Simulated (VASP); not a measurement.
Method: PBE GGA with D4 dispersion, VASP's PBE PAW potentials (set 64) (plane waves; VASP 6.6.1).

The input files of a VASP run:

POSCAR:
```
C
13.2283810
  0.0929985137  -0.1610781134   0.0000000000
  0.0929985137   0.1610781134   0.0000000000
  0.0000000000   0.0000000000   0.5000000132
C
4
direct
  0.0000000000   0.0000000000   0.2500000000
  0.0000000000   0.0000000000   0.7500000000
  0.3333330000   0.6666670000   0.2500000000
  0.6666670000   0.3333330000   0.7500000000
```

### KPOINTS
```
K-points
0
G
  11 11 4
0 0 0
```

### INCAR
```
SYSTEM = C
PREC = Accurate; ENCUT = 520; LREAL = .False.
LASPH = .True.
EDIFF = 1E-7; NELM = 100; ALGO = Normal
ISMEAR = -5
GGA = PE; IVDW = 13
ISIF = 2
LWAVE = .False.; LCHARG = .True.; LORBIT = 11
NEDOS = 601
LEFG = .True.
```

POTCAR, in this order: C (PBE.64 set). Program: vasp_std.

What VASP printed:

File OUTCAR:
```
 ion  position               nearest neighbor table
   1  0.000  0.000  0.250-   3 1.42   3 1.42   3 1.42
   2  0.000  0.000  0.750-   4 1.42   4 1.42   4 1.42
   3  0.333  0.667  0.250-   1 1.42   1 1.42   1 1.42
   4  0.667  0.333  0.750-   2 1.42   2 1.42   2 1.42
  LATTYP: Found a hexagonal cell.
 ALAT       =     2.4604391157
 C/A-ratio  =     2.6882155435
 Subroutine PRICEL returns:
 Original cell was already a primitive cell.
 Subroutine GETGRP returns: Found 24 space group operations
The static configuration has the point symmetry D_3d.
 The point group associated with its full space group is D_6h.
The dynamic configuration has the point symmetry D_3d.
 Subroutine INISYM returns: Found 24 space group operations
 Subroutine IBZKPT returns following result:
 Found     48 irreducible k-points:

 Following reciprocal coordinates:
            Coordinates               Weight
  0.000000  0.000000  0.000000      1.000000
  0.090909  0.000000  0.000000      6.000000
  0.181818  0.000000  0.000000      6.000000
  0.272727 -0.000000  0.000000      6.000000
  0.363636  0.000000  0.000000      6.000000
  0.454545 -0.000000  0.000000      6.000000
  0.090909  0.090909  0.000000      6.000000
  0.181818  0.090909  0.000000     12.000000
  0.272727  0.090909  0.000000     12.000000
  0.363636  0.090909  0.000000     12.000000
  0.454545  0.090909  0.000000      6.000000
  0.181818  0.181818  0.000000      6.000000
  0.272727  0.181818  0.000000     12.000000
  0.363636  0.181818  0.000000     12.000000
  0.272727  0.272727  0.000000      6.000000
  0.363636  0.272727  0.000000      6.000000
  0.000000  0.000000  0.250000      2.000000
  0.090909  0.000000  0.250000     12.000000
  0.181818  0.000000  0.250000     12.000000
  0.272727 -0.000000  0.250000     12.000000
  0.363636  0.000000  0.250000     12.000000
  0.454545 -0.000000  0.250000     12.000000
  0.090909  0.090909  0.250000     12.000000
  0.181818  0.090909  0.250000     24.000000
  0.272727  0.090909  0.250000     24.000000
  0.363636  0.090909  0.250000     24.000000
  0.454545  0.090909  0.250000     12.000000
  0.181818  0.181818  0.250000     12.000000
  0.272727  0.181818  0.250000     24.000000
  0.363636  0.181818  0.250000     24.000000
  0.272727  0.272727  0.250000     12.000000
  0.363636  0.272727  0.250000     12.000000
  0.000000  0.000000  0.500000      1.000000
  0.090909  0.000000  0.500000      6.000000
  0.181818  0.000000  0.500000      6.000000
  0.272727 -0.000000  0.500000      6.000000
  0.363636  0.000000  0.500000      6.000000
  0.454545 -0.000000  0.500000      6.000000
  0.090909  0.090909  0.500000      6.000000
  0.181818  0.090909  0.500000     12.000000
   k-points           NKPTS =     48   k-points in BZ     NKDIM =     48   number of bands    NBANDS=     12
   number of dos      NEDOS =    601   number of ions     NIONS =      4
   total plane-waves  NPLWV =  16200
   dimension x,y,z NGX =    18 NGY =   18 NGZ =   50
   dimension x,y,z NGXF=    36 NGYF=   36 NGZF=  100
   ions per type =               4
   PREC   = accura    normal or accurate (medium, high low for compatibility)
   ISTART =      0    job   : 0-new  1-cont  2-samecut
   ICHARG =      2    charge: 1-file 2-atom 10-const
   ISPIN  =      1    spin polarized calculation?
   LNONCOLLINEAR =      F non collinear calculations
   LSORBIT =      F    spin-orbit coupling
   INIWAV =      1    electr: 0-lowe 1-rand  2-diag
   ENCUT  =  520.0 eV  38.22 Ry    6.18 a.u.   4.57  4.57 12.30*2*pi/ulx,y,z
   NELM   =    100;   NELMIN=  2; NELMDL= -5     # of ELM steps
...
```

File OSZICAR:
```
       N       E                     dE             d eps       ncg     rms          rms(c)
DAV:   1     0.464705315601E+02    0.46471E+02   -0.84414E+03  1160   0.124E+03
DAV:   2    -0.354997023109E+02   -0.81970E+02   -0.76526E+02  1652   0.229E+02
DAV:   3    -0.391797436111E+02   -0.36800E+01   -0.36549E+01  1444   0.483E+01
DAV:   4    -0.392242861536E+02   -0.44543E-01   -0.44492E-01  1456   0.616E+00
DAV:   5    -0.392252719782E+02   -0.98582E-03   -0.98564E-03  1420   0.868E-01    0.899E+00
DAV:   6    -0.374026393316E+02    0.18226E+01   -0.18002E+00  1368   0.936E+00    0.527E+00
DAV:   7    -0.368264480237E+02    0.57619E+00   -0.19649E+00  1340   0.991E+00    0.141E+00
DAV:   8    -0.368333647033E+02   -0.69167E-02   -0.58342E-02  1336   0.167E+00    0.951E-02
DAV:   9    -0.368333279512E+02    0.36752E-04   -0.11524E-03  1444   0.282E-01    0.548E-02
DAV:  10    -0.368335107661E+02   -0.18281E-03   -0.22897E-04  1408   0.133E-01    0.280E-02
DAV:  11    -0.368335098271E+02    0.93904E-06   -0.26683E-06  1508   0.142E-02    0.242E-03
DAV:  12    -0.368335100020E+02   -0.17492E-06   -0.49454E-07  1448   0.612E-03    0.719E-04
DAV:  13    -0.368335100465E+02   -0.44428E-07   -0.11085E-07  1268   0.276E-03
   1 F= -.37549080E+02 E0= -.37549080E+02  d E =0.000000E+00
```

OUTCAR:
```
------------------------ aborting loop because EDIFF is reached ----------------------------------------
  Edisp (eV):   -0.71557
  FORCE on cell =-STRESS in cart. coord.  units (eV):
  Direction    XX          YY          ZZ          XY          YZ          ZX
  --------------------------------------------------------------------------------------
  Total       0.08156     0.08156     0.02931     0.00000     0.00000     0.00000
  in kB       3.76825     3.76825     1.35404     0.00000     0.00000     0.00000
  external pressure =        2.96 kB  Pullay stress =        0.00 kB
  volume of cell :       34.68
      direct lattice vectors                 reciprocal lattice vectors
     1.230219772 -2.130802655  0.000000000     0.406431445 -0.234653359  0.000000000
     1.230219772  2.130802655  0.000000000     0.406431445  0.234653359  0.000000000
     0.000000000  0.000000000  6.614190675     0.000000000  0.000000000  0.151190077
 POSITION                                       TOTAL-FORCE (eV/Angst)
 -----------------------------------------------------------------------------------
      0.00000      0.00000      1.65355         0.000000      0.000000      0.000000
      0.00000      0.00000      4.96064        -0.000000     -0.000000     -0.000000
      1.23022      0.71027      1.65355         0.000000      0.000000     -0.000000
      1.23022     -0.71027      4.96064        -0.000000     -0.000000     -0.000000
 -----------------------------------------------------------------------------------
    total drift:                                0.000000     -0.000000      0.000000
  FREE ENERGIE OF THE ION-ELECTRON SYSTEM (eV)
  ---------------------------------------------------
  free  energy   TOTEN  =       -37.5490798940 eV

  energy  without entropy=      -37.5490798940  energy(sigma->0) =      -37.54907989

 total charge

# of ion       s       p       d       tot
------------------------------------------
    1        0.865   1.791   0.000   2.657
    2        0.865   1.791   0.000   2.657
    3        0.864   1.796   0.000   2.660
    4        0.864   1.796   0.000   2.660
--------------------------------------------------
tot          3.459   7.174   0.000  10.633

 Electric field gradients after diagonalization (V/A^2)
 (convention: |V_zz| > |V_xx| > |V_yy|)
----------------------------------------------------------------------
 ion       V_xx      V_yy      V_zz     asymmetry (V_yy - V_xx)/ V_zz
----------------------------------------------------------------------
   1     -15.912   -15.910    31.821       0.000
   2     -15.912   -15.910    31.821       0.000
   3     -14.885   -14.884    29.769       0.000
   4     -14.885   -14.884    29.769       0.000
```
(Selected blocks of OUTCAR.)

### OUTCAR
```
 val. band max:        4.2873652399   @ k =   0.3636   0.2727   0.0000

 cond. band min:       5.5309738301   @ k =   0.3636   0.2727   0.2500


 Fermi energy:         4.3003455250

 k-point     1 :       0.0000    0.0000    0.0000
  band No.  band energies     occupation
      1     -14.8735      2.00000
      2     -14.5393      2.00000
      3      -3.7734      2.00000
      4      -1.6628      2.00000
      5       1.8244      2.00000
      6       1.8245      2.00000
      7       1.8456      2.00000
      8       1.8456      2.00000
      9       9.2270      0.00000
     10      13.1956      0.00000
     11      13.1985      0.00000
     12      13.2546      0.00000

 k-point     2 :       0.0909    0.0000    0.0000
  band No.  band energies     occupation
      1     -14.6755      2.00000
      2     -14.3451      2.00000
      3      -3.5327      2.00000
      4      -1.4387      2.00000
      5       1.0444      2.00000
      6       1.0856      2.00000
      7       1.4176      2.00000
      8       1.4514      2.00000
      9       9.4642      0.00000
     10      13.2502      0.00000
     11      13.3511      0.00000
     12      14.0346      0.00000

 k-point     3 :       0.1818    0.0000    0.0000
  band No.  band energies     occupation
      1     -14.0840      2.00000
      2     -13.7653      2.00000
      3      -2.8170      2.00000
      4      -0.8640      2.00000
      5      -0.7841      2.00000
      6      -0.7760      2.00000
      7       0.5091      2.00000
      8       0.5572      2.00000
      9      10.1774      0.00000
     10      13.1018      0.00000
     11      13.3263      0.00000
     12      13.6766      0.00000

 k-point     4 :       0.2727   -0.0000    0.0000
  band No.  band energies     occupation
      1     -13.1077      2.00000
      2     -12.8083      2.00000
      3      -3.2339      2.00000
      4      -3.1112      2.00000
      5      -1.6491      2.00000
      6      -0.4386      2.00000
...
```

The compound is C in the graphite structure. It was relaxed first. Graphite is a semimetal: the gap between the printed band edges comes from the 11 × 11 × 4 mesh, which misses the K point, where the bands meet.
